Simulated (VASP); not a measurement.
# TlAgF2 (alpha-NaFeO2 type (invented)) (R-3m) in VASP: further runs

Runs on TlAgF2 (alpha-NaFeO2 type (invented)). Level: LDA. Tasks: single point, relaxation of cell and atoms.

All numbers are computed with VASP 6.6.1; they aren't measurements. Logs are shortened: lines on timing, memory, paths and dates and some standing lists are left out, and cuts for length are marked.

## 1. The cell of the first run

It takes space group R-3m (No. 166, trigonal). The conventional cell has a = 3.755 Å, b = 3.755 Å, c = 18.394 Å, α = 90.00°, β = 90.00°, γ = 120.00°. Ag (site symmetry -3m) has 6 F at 2.65 to 2.66 Å within 3.5 Å. Within 3.5 Å of Tl (site symmetry -3m) lie 6 F at 2.65 to 2.66 Å. F (site symmetry 3m) has 3 Ag at 2.65 to 2.66 Å and 3 Tl at 2.65 to 2.66 Å within 3.5 Å.

## 2. Single point, LDA

Input file INCAR:

```
PREC = Accurate
ENCUT = 520
EDIFF = 1E-6
ISMEAR = 0
SIGMA = 0.1
LREAL = F
LASPH = T
NELM = 80
ALGO = Normal
ISIF = 2
LWAVE = F
LCHARG = F
GGA = CA
NBANDS = 27
```

Input file KPOINTS:

```
regular mesh
0
Gamma
  6 6 6
```

Input file POSCAR:

```
TlAgF2
1.0
    1.8773690000      1.0838990000      6.1314600000
   -1.8773690000      1.0838990000      6.1314600000
    0.0000000000     -2.1677980000      6.1314600000
Ag Tl F
1 1 2
Direct
    1.0000000000      0.0000000000      0.0000000000
    0.5000000000      0.5000000000      0.5000000000
    0.2500000000      0.2500000000      0.2500000000
    0.7500000000      0.7500000000      0.7500000000
```

Potentials or basis: VASP PAW LDA potentials, release 64 (Ag, Tl_d, F).

On the command line:

```bash
$ cat potpaw_LDA.64/Ag/POTCAR potpaw_LDA.64/Tl_d/POTCAR potpaw_LDA.64/F/POTCAR > POTCAR
$ mpirun -np 1 vasp_std > vasp.out
```

OUTCAR:

```text
PREC = Accurate
   ENCUT = 520
   EDIFF = 1E-6
   ISMEAR = 0
   LREAL = F
   LASPH = T
   NELM = 80
   ISIF = 2
   GGA = CA

 ion  position               nearest neighbor table
   1  0.000  0.000  0.000-   4 2.65   3 2.65   4 2.66   4 2.66   3 2.66   3 2.66   2 3.75   2 3.75
                             2 3.75   2 3.75   2 3.75   2 3.75
   2  0.500  0.500  0.500-   3 2.65   4 2.65   3 2.66   3 2.66   4 2.66   4 2.66   1 3.75   1 3.75
                             1 3.75   1 3.75   1 3.75   1 3.75
   3  0.250  0.250  0.250-   1 2.65   2 2.65   1 2.66   1 2.66   2 2.66   2 2.66
   4  0.750  0.750  0.750-   2 2.65   1 2.65   2 2.66   2 2.66   1 2.66   1 2.66

  LATTYP: Found a trigonal (rhomboedric) cell.
 ALAT       =     6.5033955082
 COS(alpha) =     0.8333332576

  Lattice vectors:

 A1 = (   1.8773690000,   1.0838990000,   6.1314600000)
 A2 = (  -1.8773690000,   1.0838990000,   6.1314600000)
 A3 = (   0.0000000000,  -2.1677980000,   6.1314600000)

Analysis of symmetry for initial positions (statically):
=====================================================================
 Subroutine PRICEL returns:
 Original cell was already a primitive cell.

 Routine SETGRP: Setting up the symmetry group for a
 trigonal (rhombohedral) supercell.

 Subroutine GETGRP returns: Found 12 space group operations
 (whereof 12 operations were pure point group operations)
 out of a pool of 12 trial point group operations.

The static configuration has the point symmetry D_3d.

Analysis of symmetry for dynamics (positions and initial velocities):
=====================================================================
 Subroutine PRICEL returns:
 Original cell was already a primitive cell.

 Routine SETGRP: Setting up the symmetry group for a
 trigonal (rhombohedral) supercell.

 Subroutine GETGRP returns: Found 12 space group operations
 (whereof 12 operations were pure point group operations)
 out of a pool of 12 trial point group operations.

The dynamic configuration has the point symmetry D_3d.

 Subroutine INISYM returns: Found 12 space group operations
 (whereof 12 operations are pure point group operations),
 and found     1 'primitive' translations

----------------------------------------------------------------------------------------

                                     Primitive cell

  volume of cell :      74.8607

  direct lattice vectors                    reciprocal lattice vectors
     1.877369000  1.083899000  6.131460000     0.266330167  0.153765864  0.054364431
    -1.877369000  1.083899000  6.131460000    -0.266330167  0.153765864  0.054364431
     0.000000000 -2.167798000  6.131460000     0.000000000 -0.307531729  0.054364431

  length of vectors
     6.503395508  6.503395508  6.503395259     0.312299841  0.312299841  0.312299945

  position of ions in fractional coordinates (direct lattice)
     0.000000000  0.000000000  0.000000000
     0.500000000  0.500000000  0.500000000
     0.250000000  0.250000000  0.250000000
     0.750000000  0.750000000  0.750000000

  ion indices of the primitive-cell ions
   primitive index   ion index
                 1           1
                 2           2
                 3           3
                 4           4

----------------------------------------------------------------------------------------

 KPOINTS: regular mesh

Automatic generation of k-mesh.
 Grid dimensions read from file:
 generate k-points for:    6    6    6

 Generating k-lattice:

  Cartesian coordinates                     Fractional coordinates (reciprocal lattice)
     0.044388361  0.025627644  0.009060738     0.166666667 -0.000000000  0.000000000
    -0.044388361  0.025627644  0.009060738    -0.000000000  0.166666667  0.000000000
     0.000000000 -0.051255288  0.009060738     0.000000000  0.000000000  0.166666667

  Length of vectors
     0.052049973  0.052049973  0.052049991

  Shift w.r.t. Gamma in fractional coordinates (k-lattice)
     0.000000000  0.000000000  0.000000000

 Subroutine IBZKPT returns following result:
 ===========================================

 Found     32 irreducible k-points:

 Following reciprocal coordinates:
            Coordinates               Weight
  0.000000  0.000000  0.000000      1.000000
  0.166667  0.000000  0.000000      6.000000
  0.333333  0.000000  0.000000      6.000000
  0.500000 -0.000000 -0.000000      3.000000
  0.166667  0.166667  0.000000      6.000000
  0.333333  0.166667 -0.000000     12.000000
[... 16 lines left out ...]
  0.500000  0.500000  0.166667      6.000000
 -0.333333  0.500000  0.166667     12.000000
 [... further k-points ...]
   k-points           NKPTS =     32   k-points in BZ     NKDIM =     32   number of bands    NBANDS=     27
   number of dos      NEDOS =    301   number of ions     NIONS =      4
   total plane-waves  NPLWV = 110592
   dimension x,y,z NGX =    48 NGY =   48 NGZ =   48
   dimension x,y,z NGXF=    96 NGYF=   96 NGZF=   96
   ions per type =               1   1   2
   NGX,Y,Z   is equivalent  to a cutoff of  12.27, 12.27, 12.27 a.u.
   NGXF,Y,Z  is equivalent  to a cutoff of  24.54, 24.54, 24.54 a.u.
 SYSTEM =  unknown system
   PREC   = accura    normal or accurate (medium, high low for compatibility)
   ISTART =      0    job   : 0-new  1-cont  2-samecut
   ICHARG =      2    charge: 1-file 2-atom 10-const
   ISPIN  =      1    spin polarized calculation?
   LNONCOLLINEAR =      F non collinear calculations
   LSORBIT =      F    spin-orbit coupling
   LASPH  =      T    aspherical Exc in radial PAW
   ENCUT  =  520.0 eV  38.22 Ry    6.18 a.u.  12.09 12.09 12.09*2*pi/ulx,y,z
   NELM   =     80;   NELMIN=  2; NELMDL= -5     # of ELM steps
   EDIFF  = 0.1E-05   stopping-criterion for ELM
   LREAL  =      F    real-space projection
   EDIFFG = 0.1E-04   stopping-criterion for IOM
   NSW    =      0    number of steps for IOM
   IBRION =     -1    ionic relax: 0-MD 1-quasi-New 2-CG
   NFREE  =      0    steps in history (QN), initial steepest desc. (CG)
   ISIF   =      2    stress and relaxation
   ISYM   =      2    0-nonsym 1-usesym 2-fastsym
   POTIM  = 0.5000    time-step for ionic-motion
   TEBEG  =    0.0;   TEEND  =   0.0 temperature during run
   PSTRESS=    0.0 pullay stress
   NELECT =      38.0000    total number of electrons
   NUPDOWN=      -1.0000    fix difference up-down
   EMIN   =  10.00;   EMAX   =-10.00  energy-range for DOS
   EFERMI =   0.00;   METHOD = LEGACY
   ISMEAR =     0;   SIGMA  =   0.10  broadening in eV -4-tet -1-fermi 0-gaus
   EFERMI_NEDOS =   21; number of points for ismear=-14 and -15
   IALGO  =     38    algorithm
   IMIX   =      4    mixing-type and parameters
     AMIX     =   0.40;   BMIX     =  1.00
     AMIX_MAG =   1.60;   BMIX_MAG =  1.00
  volume/ion in A,a.u.               =      18.72       126.30
  Fermi-wavevector in a.u.,A,eV,Ry     =   1.305925  2.467840 23.203913  1.705440
  Thomas-Fermi vector in A             =   2.436761
   LORBIT       =      0    0 simple, 1 ext, 2 COOP (PROOUT), +10 PAW based schemes
   GGA     = CA    functional components
   LHFCALC =     F    Hartree Fock is set to
   AEXX    =    0.0000 exact exchange contribution
   IVDW    =     0    specifies the selected vdW correction
   LEPSILON=     F    determine dielectric tensor
   LRPA    =     F    only Hartree local field effects (RPA)
 non-spin polarized calculation
 Gauss-broadening in eV      SIGMA  =   0.10
  energy-cutoff  :      520.00
  volume of cell :       74.86
 maximum number of plane-waves:      2031
   NGX = 25   NGY = 25   NGZ = 25

 number of electron      38.0000010 magnetization

 Free energy of the ion-electron system (eV)
  ---------------------------------------------------
  ext. energy  EPLUGINS =         0.00000000
  ---------------------------------------------------
  free energy    TOTEN  =       -15.79251275 eV

  energy without entropy =      -15.79251121  energy(sigma->0) =      -15.79251198

 E-fermi :   2.4086     XC(G=0): -10.3160

 val. band max:        2.1190650868   @ k =  -0.1667   0.5000   0.1667
 cond. band min:       2.6517884151   @ k =   0.5000   0.5000   0.5000
 fundamental gap:      0.5327233282
 Fermi energy:         2.4085941121

 k-point     1 :       0.0000    0.0000    0.0000
  band No.  band energies     occupation
      1     -18.9396      2.00000
      2     -18.8300      2.00000
      3      -7.1414      2.00000
      4      -7.1201      2.00000
      5      -7.1201      2.00000
      6      -6.9321      2.00000
[... 19 lines left out ...]
     26      15.5321      0.00000
     27      15.7427      0.00000

 k-point     2 :       0.1667    0.0000    0.0000
  band No.  band energies     occupation
      1     -18.9152      2.00000
      2     -18.8290      2.00000
      3      -7.1386      2.00000
      4      -7.0683      2.00000
      5      -7.0561      2.00000
      6      -6.9535      2.00000
[... 19 lines left out ...]
     26      14.3562      0.00000
     27      15.1894      0.00000

 k-point     3 :       0.3333    0.0000    0.0000
  band No.  band energies     occupation
      1     -18.8659      2.00000
      2     -18.8267      2.00000
      3      -7.1710      2.00000
      4      -7.0029      2.00000
      5      -6.9985      2.00000
      6      -6.9356      2.00000
[... 19 lines left out ...]
     26      13.2823      0.00000
     27      15.0292      0.00000

 k-point     4 :       0.5000   -0.0000   -0.0000
  band No.  band energies     occupation
      1     -18.8378      2.00000
      2     -18.8289      2.00000
      3      -7.1913      2.00000
      4      -7.0187      2.00000
      5      -7.0108      2.00000
      6      -6.8795      2.00000
[... 19 lines left out ...]
     26      12.9177      0.00000
     27      14.9372      0.00000
[... 516 lines left out ...]
      4      -7.0197      2.00000
      5      -7.0056      2.00000
      6      -6.9331      2.00000
[... 19 lines left out ...]
     26      12.2636      0.00000
     27      15.5183      0.00000

 k-point    23 :       0.5000    0.5000    0.1667
  band No.  band energies     occupation
      1     -18.8497      2.00000
      2     -18.8430      2.00000
      3      -7.1707      2.00000
      4      -7.0007      2.00000
      5      -6.9991      2.00000
      6      -6.9396      2.00000
[... 19 lines left out ...]
     26      13.3107      0.00000
     27      13.3553      0.00000

 k-point    24 :      -0.3333    0.5000    0.1667
  band No.  band energies     occupation
      1     -18.8349      2.00000
      2     -18.8317      2.00000
      3      -7.1175      2.00000
      4      -7.0147      2.00000
      5      -7.0080      2.00000
      6      -6.9331      2.00000
[... 19 lines left out ...]
     26      12.1899      0.00000
     27      14.1749      0.00000

 [... further k-points ...]
[... 5 lines left out ...]
  --------------------------------------------------------------------------------------
  -------------------------------------------------------------------------------------
  Total       -2.5433891     -2.5433867     -2.9974599      0.0000000     -0.0000000      0.0000000
  in kB      -54.4339403    -54.4338903    -64.1520232      0.0000000     -0.0000000      0.0000000
  external PRESSURE =     -57.6732846 kB  Pullay stress =       0.0000000 kB

 VOLUME and BASIS-vectors are now :
 -----------------------------------------------------------------------------
  energy-cutoff  :      520.00
  volume of cell :       74.86
      direct lattice vectors                 reciprocal lattice vectors
     1.877369000  1.083899000  6.131460000     0.266330167  0.153765864  0.054364431
    -1.877369000  1.083899000  6.131460000    -0.266330167  0.153765864  0.054364431
     0.000000000 -2.167798000  6.131460000     0.000000000 -0.307531729  0.054364431

 POSITION                                       TOTAL-FORCE (eV/Angst)
 -----------------------------------------------------------------------------------
      0.00000      0.00000      0.00000         0.000000      0.000000     -0.000000
      0.00000      0.00000      9.19719        -0.000000     -0.000000     -0.000000
      0.00000      0.00000      4.59859         0.000000      0.000000      0.830605
      0.00000      0.00000     13.79578         0.000000     -0.000000     -0.830605
 -----------------------------------------------------------------------------------
    total drift:                                0.000000      0.000000     -0.000000

  FREE ENERGIE OF THE ION-ELECTRON SYSTEM (eV)
  ---------------------------------------------------
  free  energy   TOTEN  =       -15.7925127545 eV

  energy  without entropy=      -15.7925112129  energy(sigma->0) =      -15.79251198
```

Wall time 36 s (1 thread of Intel Xeon 6975P-C (Granite Rapids), shared host); peak memory 0.29 GiB.

Results:

- Free energy: -15.7925 eV
- Pressure: -5.8 GPa
- Largest force: 0.831 eV/Å
- Band gap on the k mesh: 0.53 eV (least direct gap 1.57 eV)

Forces in eV/Å, atoms in the order of the input:
```
Ag   0.000  0.000  0.000
Tl   0.000  0.000  0.000
F    0.000  0.000  0.831
F    0.000  0.000 -0.831
```

Caveat: the cell stands under tension; spin-orbit coupling is left out, which moves the levels of the heavy elements. A k mesh can miss the band edges.

## 3. Single point, LDA

This run uses another cell than the first one, of 15.47 Å³/atom.

Input file INCAR:

```
PREC = Accurate
ENCUT = 520
EDIFF = 1E-6
ISMEAR = 0
SIGMA = 0.01
LREAL = False
LASPH = True
NELM = 80
ALGO = Normal
ISIF = 2
LWAVE = False
LCHARG = False
NBANDS = 27
```

Input file KPOINTS:

```
Automatic mesh
0
Gamma
  9 9 9
```

Input file POSCAR:

```
TlAgF2
1.0
    1.9422069662      1.1213337148      4.7344603617
   -1.9422069662      1.1213337148      4.7344603617
    0.0000000000     -2.2426674296      4.7344603617
Ag Tl F
1 1 2
Direct
    1.0000000000      0.0000000000      0.0000000000
    0.5000000000      0.5000000000      0.5000000000
    0.2700866875      0.2700866875      0.2700866875
    0.7299133125      0.7299133125      0.7299133125
```

Potentials or basis: VASP PAW LDA potentials, release 64 (Ag, Tl_d, F).

On the command line:

```bash
$ cat potpaw_LDA.64/Ag/POTCAR potpaw_LDA.64/Tl_d/POTCAR potpaw_LDA.64/F/POTCAR > POTCAR
$ mpirun -np 1 vasp_std > vasp.out
```

It took 60 s on 1 thread of Intel Xeon 6975P-C (Granite Rapids), shared host; peak memory 0.29 GiB.

The run converged. Its results:

| Quantity | Value |
| --- | --- |
| Free energy | -16.3180 eV |
| Pressure | -0.1 GPa |
| Band gap on the k mesh | 1.06 eV (least direct gap 1.26 eV) |

Levels at points of the mesh, in eV from the valence-band top:
```
           k point  band 16  band 17  band 18  band 19  band 20  band 21  band 22  band 23
(0.00, 0.00, 0.00)    -1.91    -1.33    -0.13    -0.13     3.28     5.86     7.33     7.33
```

Caveat: spin-orbit coupling is left out, which moves the levels of the heavy elements. A k mesh can miss the band edges.

## 4. Relaxation of cell and atoms, LDA

This run uses another cell than the first one, of 15.47 Å³/atom.

Input file INCAR:

```
PREC = Accurate ; ENCUT = 600
EDIFF = 1E-6 ; ISMEAR = 0
SIGMA = 0.01 ; LREAL = F
LASPH = T ; NELM = 60
ALGO = Normal ; ISIF = 3
LWAVE = F ; LCHARG = F
GGA = CA ; IBRION = 2
NSW = 80 ; EDIFFG = -0.001
```

KPOINTS is that of step 3.

Input file POSCAR:

```
TlAgF2
1.0
    1.9414054791      1.1208709759      4.7401926331
   -1.9414054791      1.1208709759      4.7401926331
    0.0000000000     -2.2417419519      4.7401926331
Ag Tl F
1 1 2
Direct
    1.0000000000      0.0000000000      0.0000000000
    0.5000000000      0.5000000000      0.5000000000
    0.2700600053      0.2700600053      0.2700600053
    0.7299399947      0.7299399947      0.7299399947
```

On the command line:

```bash
$ cat potpaw_LDA.64/Ag/POTCAR potpaw_LDA.64/Tl_d/POTCAR potpaw_LDA.64/F/POTCAR > POTCAR
$ mpirun -np 1 vasp_std > vasp.out
```

It took 11 min on 1 thread of Intel Xeon 6975P-C (Granite Rapids), shared host; peak memory 0.33 GiB.

It converged, with:

| Quantity | Value |
| --- | --- |
| Free energy | -16.3216 eV |
| Relaxed volume | 15.41 Å³/atom |
| Relaxed cell | a = 5.203 Å, b = 5.203 Å, c = 5.203 Å, α = 43.95°, β = 43.95°, γ = 43.95° |
| Space group after relaxing (to 0.1 Å) | R-3m (No. 166) |
| Energy gained by relaxing | 0.0 meV/atom |
| Ionic steps | 26 |
| Pressure after relaxing | 0.0 GPa |
| Band gap on the k mesh | 1.09 eV (least direct gap 1.29 eV) |

The path:
```tsv
step	energy change (eV)	largest force (eV/Å)	pressure (GPa)	volume (Å³)
1	0.0000	0.0013	-0.14	61.89
2	0.0000	0.0006	0.03	61.77
3	0.0000	0.0006	-0.01	61.80
4	0.0000	0.0004	0.01	61.79
5	0.0000	0.0001	0.02	61.78
6	-0.0001	0.0018	0.02	61.76
7	-0.0001	0.0053	0.03	61.72
8	-0.0001	0.0116	-0.04	61.65
9	-0.0001	0.0110	0.05	61.60
10	-0.0001	0.0118	0.01	61.63
11	-0.0001	0.0114	0.02	61.62
12	-0.0001	0.0113	0.03	61.61
13	-0.0001	0.0083	0.03	61.61
14	-0.0002	0.0055	0.01	61.61
15	-0.0002	0.0016	-0.03	61.62
16	-0.0002	0.0023	-0.01	61.62
17	-0.0002	0.0009	0.00	61.60
18	-0.0002	0.0001	0.02	61.59
19	-0.0002	0.0003	0.03	61.60
20	-0.0002	0.0006	0.02	61.60
21	-0.0002	0.0010	0.02	61.60
22	-0.0002	0.0011	0.02	61.60
23	-0.0002	0.0015	0.01	61.60
24	-0.0002	0.0001	0.00	61.61
25	-0.0002	0.0029	-0.04	61.64
26	-0.0002	0.0005	0.00	61.62
```

Final structure:
```
CELL_PARAMETERS angstrom
1.94704 1.12412 4.69238
-1.94704 1.12412 4.69238
0.00000 -2.24824 4.69238
ATOMIC_POSITIONS crystal
Ag 0.00000 0.00000 0.00000
Tl 0.50000 0.50000 0.50000
F 0.27030 0.27030 0.27030
F 0.72970 0.72970 0.72970
```

Levels at points of the mesh, in eV from the valence-band top:
| k point | band 17 | band 18 | band 19 | band 20 | band 21 | band 22 |
| --- | --- | --- | --- | --- | --- | --- |
| (0.00, 0.00, 0.00) | -1.33 | -0.14 | -0.14 | 3.33 | 5.94 | 7.28 |

Caveat: spin-orbit coupling is left out, which moves the levels of the heavy elements. A k mesh can miss the band edges.

## 5. Summary

```csv
task,cell,k mesh,cutoff (eV),smearing,gap on the mesh (eV),pressure (GPa)
single point,"a = 6.503 Å, angles 33.6°, 4 atoms, atomic positions A",6 × 6 × 6,520,gaussian 0.1 eV,0.53,-5.8
single point,"a = 5.239 Å, angles 43.5°, 4 atoms, atomic positions B",9 × 9 × 9,520,gaussian 0.01 eV,1.06,-0.1
relaxation of cell and atoms,"relaxed from a = 5.244 Å, angles 43.5°, 4 atoms, atomic positions B",9 × 9 × 9,600,gaussian 0.01 eV,1.09,0.0
```

Alike in all rows: level LDA; potentials or basis VASP PAW LDA potentials, release 64 (Ag, Tl_d, F); no spin polarisation.

Caveats: spin-orbit coupling is left out, which moves the levels of the heavy elements; the cell stands under tension (at least some runs).

Absolute energies hang on the potentials; compare differences alone.
